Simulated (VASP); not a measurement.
# Settings for AlH₃S: harmonic vibrations of a molecule

AlH₃S, molecule in box, 5 atoms in the cell. PBE, harmonic vibrations; PAW potentials Al, S, H (PBE set). VASP 6.6.1.

Wanted: frequencies followed through the series within 10 cm⁻¹; zero-point energy within 0.003 eV.

Frequencies followed through the series: the series on displacements ran at EDIFF 1e-06, whose force noise it holds too.

The series start from Force threshold of the relaxation (eV/Å): -0.005; Electronic threshold EDIFF (eV): 1e-7; Cutoff ENCUT (eV): 300; Displacements per direction (NFREE): 2; Displacement POTIM (Å): 0.015; Method: IBRION 5; Precision mode and projectors: Accurate. Each series keeps the choices made before it, and each single choice may use up half of a tolerance. Times cover all steps of a run.

## Force threshold of the relaxation (eV/Å)

| Force threshold of the relaxation (eV/Å) | Frequencies followed through the series, largest deviation (cm⁻¹) | Zero-point energy (eV) |
|---|---|---|
| -0.05 | 11 | 0.5981 |
| -0.02 | 2 | 0.5976 |
| -0.01 | 1 | 0.5976 |
| -0.005 | 1 | 0.5976 |
| -0.002 (reference) | 0 | 0.5977 |

Chosen: -0.02, the loosest value from which every tighter one stays within half of the tolerance.

## Electronic threshold EDIFF (eV)

| Electronic threshold EDIFF (eV) | Frequencies followed through the series, largest deviation (cm⁻¹) | Zero-point energy (eV) | Time (s) |
|---|---|---|---|
| 0.0001 | 19 | 0.5949 | 84 |
| 1e-5 | 10 | 0.5984 | 103 |
| 1e-6 | 2 | 0.5975 | 149 |
| 1e-7 | 0 | 0.5976 | 204 |
| 1e-8 (reference) | 0 | 0.5976 | 212 |

Chosen: 1e-6.

## Cutoff ENCUT (eV)

| Cutoff ENCUT (eV) | Frequencies followed through the series, largest deviation (cm⁻¹) | Zero-point energy (eV) | Time (s) |
|---|---|---|---|
| 250 | 38 | 0.5962 | 117 |
| 300 | 12 | 0.5975 | 149 |
| 350 | 4 | 0.5989 | 198 |
| 400 (reference) | 0 | 0.5996 | 219 |

Chosen: 350.

## Displacements per direction (NFREE)

| Displacements per direction (NFREE) | Frequencies followed through the series, largest deviation (cm⁻¹) | Zero-point energy (eV) | Time (s) |
|---|---|---|---|
| 1 | 17 | 0.6017 | 134 |
| 2 | 9 | 0.5989 | 198 |
| 4 (reference) | 0 | 0.5982 | 307 |

Chosen: 4; the next looser run is off by more than half of the tolerance, so convergence isn't shown beyond this value.

## Displacement POTIM (Å)

| Displacement POTIM (Å) | Frequencies followed through the series, largest deviation (cm⁻¹) | Zero-point energy (eV) | Time (s) |
|---|---|---|---|
| 0.015 | 0 | 0.5982 | 307 |
| 0.005 | 12 | 0.5989 | 222 |
| 0.03 | 4 | 0.5987 | 384 |
| 0.06 | 4 | 0.5984 | 423 |

Chosen: 0.015; no other choice that stays within half of the tolerance saves 30 % of the time.

## Method

| Method | Frequencies followed through the series, largest deviation (cm⁻¹) | Zero-point energy (eV) | Time (s) |
|---|---|---|---|
| IBRION 5 | 0 | 0.5982 | 307 |
| IBRION 6 | 0 | 0.5982 | 300 |
| IBRION 7 (perturbation theory) | 3 | 0.5984 | 232 |
| IBRION 8 (perturbation theory, symmetry) | 3 | 0.5984 | 240 |

Chosen: IBRION 5.

## Precision mode and projectors

| Precision mode and projectors | Frequencies followed through the series, largest deviation (cm⁻¹) | Zero-point energy (eV) |
|---|---|---|
| Accurate | 0 | 0.5982 |
| Normal | 6 | 0.5979 |
| Normal, LREAL Auto | 6 | 0.5979 |

Chosen: Accurate.

## All choices together

| Input | Frequencies followed through the series, largest deviation (cm⁻¹) | Zero-point energy (eV) |
|---|---|---|
| EDIFF, PREC and one displacement a direction left to chance (naive) | 16 | 0.6014 |
| chosen settings | 7 | 0.5982 |
| reference settings throughout | 0 | 0.5993 |

The chosen settings stay within the tolerance of the reference run, but the reference itself isn't shown to be converged in: Displacements per direction (NFREE).

Values of the reference run: Frequencies followed through the series: 2630, 1914, 1895, 747.9, 665.9, 563, 479, 410.6, 361.8 cm⁻¹.

## The input

INCAR.step1:
```
PREC = Accurate ; ENCUT = 350
EDIFF = 1E-8 ; ISMEAR = 0
SIGMA = 0.01 ; ISYM = 0
LREAL = F ; LASPH = T
NELM = 100 ; ALGO = Normal
LWAVE = F ; LCHARG = F
IBRION = 2 ; NSW = 150
ISIF = 2 ; EDIFFG = -0.02
POTIM = 0.5
```

INCAR.step2:
```
PREC = Accurate ; ENCUT = 350
EDIFF = 1E-6 ; ISMEAR = 0
SIGMA = 0.01 ; ISYM = 0
LREAL = F ; LASPH = T
NELM = 100 ; ALGO = Normal
LWAVE = F ; LCHARG = F
IBRION = 5 ; NFREE = 4
POTIM = 0.015 ; NSW = 1
```

KPOINTS:
```
k-points
0
Gamma
  1 1 1
```

POSCAR.step1:
```
AlH3S
1.0
   13.0000000000      0.0000000000      0.0000000000
    0.0000000000     11.0000000000      0.0000000000
    0.0000000000      0.0000000000     12.0000000000
Al S H
1 1 3
Direct
    0.4544538500      0.4939863600      0.5068500000
    0.5887000000      0.4686318200      0.6133750000
    0.3494076900      0.4407227300      0.5512500000
    0.4679153800      0.5630954500      0.3922916700
    0.6525923100      0.5259863600      0.5427416700
```

Commands (each step's output is kept before the next begins):
```
cat potpaw_PBE.64/Al/POTCAR potpaw_PBE.64/S/POTCAR potpaw_PBE.64/H/POTCAR > POTCAR
cp INCAR.step1 INCAR
cp POSCAR.step1 POSCAR
mpirun -np 4 vasp_gam > vasp.out
cp CONTCAR POSCAR
cp INCAR.step2 INCAR
mpirun -np 4 vasp_gam > vasp.out
```

The chosen input took VASP 6.6.1 307 s on 4 cores (AMD EPYC 9R45 (Zen 5)), a shared host.
